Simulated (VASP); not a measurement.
Method: HSE06 screened hybrid, VASP's PBE PAW potentials (set 64) (plane waves; VASP).

The input files of a VASP run:

INCAR:
```
AEXX = 0.25
ALGO = Normal
EDIFF = 1E-5
ENCUT = 400
GGA = PE
HFSCREEN = 0.2
ISIF = 0
ISMEAR = 0
ISYM = 0
LASPH = .True.
LCHARG = .False.
LHFCALC = .True.
LMAXMIX = 4
LREAL = Auto
LWAVE = .False.
NELECT = 640.0
NELM = 50
NELMIN = 4
PREC = Normal
PRECFOCK = Fast
SIGMA = 0.05
SYSTEM = InZn35O36
```

### KPOINTS
```
Automatic mesh
0
Gamma
1 1 1
0 0 0
```

File POSCAR:
```
InZn35O36
9.8646430
  0.4999999186  -0.8660254006   0.0000000000
  0.4999999186   0.8660254006   0.0000000000
  0.0000000000   0.0000000000   1.0730013680
Zn O In
35 36 1
Cartesian
  0.1660969537  -0.0965607282   0.2687778835
  0.1649688669   0.0951269217   0.0004396913
  0.1663067095  -0.0965040395   0.8058114349
  0.1609534935   0.0950425181   0.5381854508
  0.3299409490   0.1944067056   0.2609591537
  0.3334114484   0.3869757840   0.0004311717
  0.3290136172   0.1950384795   0.8115701621
  0.3313359814   0.3904590490   0.5381502571
  0.5000227720   0.4817055445   0.2687830149
  0.5000268064   0.6735296264   0.0012240762
  0.5000895007   0.4815725123   0.8058632558
  0.4999797619   0.6734420902   0.5374284692
  0.3338674469  -0.3852043741   0.2680060092
  0.3316902014  -0.1933750681   0.0005738349
  0.3336669105  -0.3850593574   0.8059127692
  0.3295202042  -0.1964227637   0.5382672102
  0.4999304275  -0.0998975191   0.2614209550
  0.5000937480   0.0962434849   0.0024388221
  0.5000371713  -0.1011784751   0.8113305253
  0.6698662187   0.1942003785   0.2615479166
  0.6666596018   0.3867252235   0.0006567110
  0.6710466671   0.1948486069   0.8113141938
  0.6682778128   0.3899663547   0.5382929549
  0.4999637521  -0.6729852761   0.2680518379
  0.5000344280  -0.4811285655   0.0007187428
  0.5001259802  -0.6732860436   0.8058549229
  0.4999145812  -0.4811680657   0.5379444481
  0.6661655452  -0.3850906244   0.2680006441
  0.6683133152  -0.1933540467   0.0006164911
  0.6664572336  -0.3850187069   0.8057683347
  0.6700237994  -0.1959136969   0.5382594083
  0.8339373813  -0.0965973297   0.2687836566
  0.8349798546   0.0952137687   0.0005990226
  0.8338187692  -0.0965488914   0.8060083528
  0.8382249509   0.0948100573   0.5384464153
  0.1668740158  -0.0960254522   0.4722652381
  0.1651905187   0.0952218680   0.2031900789
  0.1662339885  -0.0965779892   1.0082615435
  0.1672615852   0.0962436579   0.7404676013
  0.3235114802   0.1981008075   0.4668086924
  0.3334832347   0.3866749887   0.2031689543
  0.3329193915   0.1927000617   1.0129391876
  0.3336290092   0.3845099884   0.7404654459
  0.4999799149   0.4805712715   0.4722653033
  0.5000164991   0.6735136840   0.2040196071
  0.5001190024   0.4816059705   1.0082967678
  0.5000381224   0.6735327409   0.7400182951
  0.3342256445  -0.3855074859   0.4709528684
  0.3317962429  -0.1931058108   0.2033346031
  0.3336979173  -0.3851231471   1.0083115149
  0.3336602249  -0.1920981245   0.7405571002
  0.4996867639  -0.1061504102   0.4672210150
  0.4998892646   0.0963181958   0.2088245321
  0.5000136787  -0.0966984448   1.0127556312
  0.4999352849   0.0963106611   0.7516699855
  0.6753614939   0.1974773434   0.4673250466
  0.6665156815   0.3863949580   0.2034465081
  0.6671556276   0.1926540381   1.0127006631
  0.6665654665   0.3844438204   0.7405966152
  0.4995041280  -0.6725205188   0.4709892955
  0.5000416550  -0.4811258818   0.2033654417
  0.4999859343  -0.6731825834   1.0082266796
  0.5000427354  -0.4811337570   0.7406166216
  0.6653344172  -0.3850595257   0.4709443028
  0.6681235365  -0.1929686724   0.2033759656
  0.6662840698  -0.3850612793   1.0081626537
  0.6664561376  -0.1919830300   0.7405722435
  0.8330278853  -0.0961329095   0.4722548712
  0.8346246804   0.0952520282   0.2033830851
  0.8338073171  -0.0965412464   1.0084135667
  0.8329962632   0.0961554425   0.7407006850
  0.4990304665   0.0967145619   0.5359495191
```

POTCAR, in this order: Zn O In (PBE.64 set). Program: vasp_gam. Read from the step before: WAVECAR.

Output of the run:

### OSZICAR
```
       N       E                     dE             d eps       ncg     rms          rms(c)
DAV:   1    -0.408744135195E+03   -0.40874E+03   -0.23467E+01   936   0.435E+01    0.102E+01
DAV:   2    -0.408606423474E+03    0.13771E+00   -0.11751E+01   945   0.144E+01    0.390E+00
DAV:   3    -0.408640072989E+03   -0.33650E-01   -0.93091E-01  1041   0.420E+00    0.232E+00
DAV:   4    -0.408643620046E+03   -0.35471E-02   -0.15182E-01   870   0.903E-01    0.128E+00
DAV:   5    -0.408638615092E+03    0.50050E-02   -0.45482E-03  1041   0.354E-01    0.747E-01
DAV:   6    -0.408636538249E+03    0.20768E-02   -0.15055E-03   996   0.143E-01    0.440E-01
DAV:   7    -0.408635988674E+03    0.54957E-03   -0.10052E-03   879   0.731E-02    0.260E-01
DAV:   8    -0.408635785251E+03    0.20342E-03   -0.11368E-04   789   0.316E-02    0.150E-01
DAV:   9    -0.408635712399E+03    0.72852E-04   -0.65508E-05   789   0.215E-02    0.863E-02
DAV:  10    -0.408635684865E+03    0.27534E-04   -0.12679E-05   483   0.163E-02    0.516E-02
DAV:  11    -0.408635673659E+03    0.11206E-04   -0.12934E-05   456   0.117E-02    0.307E-02
DAV:  12    -0.408635668598E+03    0.50613E-05   -0.46688E-06   429   0.154E-02
   1 F= -.40863567E+03 E0= -.40863567E+03  d E =-.504484E-14
```

OUTCAR:
```
------------------------ aborting loop because EDIFF is reached ----------------------------------------
  volume of cell :      892.02
      direct lattice vectors                 reciprocal lattice vectors
     4.932320697 -8.543031406  0.000000000     0.101372159 -0.058527234  0.000000000
     4.932320697  8.543031406  0.000000000     0.101372159  0.058527234  0.000000000
     0.000000000  0.000000000 10.584775434     0.000000000  0.000000000  0.094475316
  FREE ENERGIE OF THE ION-ELECTRON SYSTEM (eV)
  ---------------------------------------------------
  free  energy   TOTEN  =      -408.6356685979 eV

  energy  without entropy=     -408.6356685979  energy(sigma->0) =     -408.63566860

  exchange ACFDT corr.  =         0.00000000  see jH, gK, PRB 81, 115126
```
(Selected blocks of OUTCAR.)

The cell is charged, with a uniform compensating background. The supercell is sampled at Γ alone, which is coarse: total energies, pressure and levels can be off, energies of defects by several tenths of an eV.

The cell is a supercell with a defect, built from ZnO (wurtzite): In_Zn, charge -1. Indium on a zinc site is a shallow donor, so at this charge two electrons fill the lowest conduction-band-like state, and the energy isn't that of a localised acceptor state. The cell's shape comes from a PBE relaxation. The run is not spin-polarised, so no state with unpaired spins was tried.
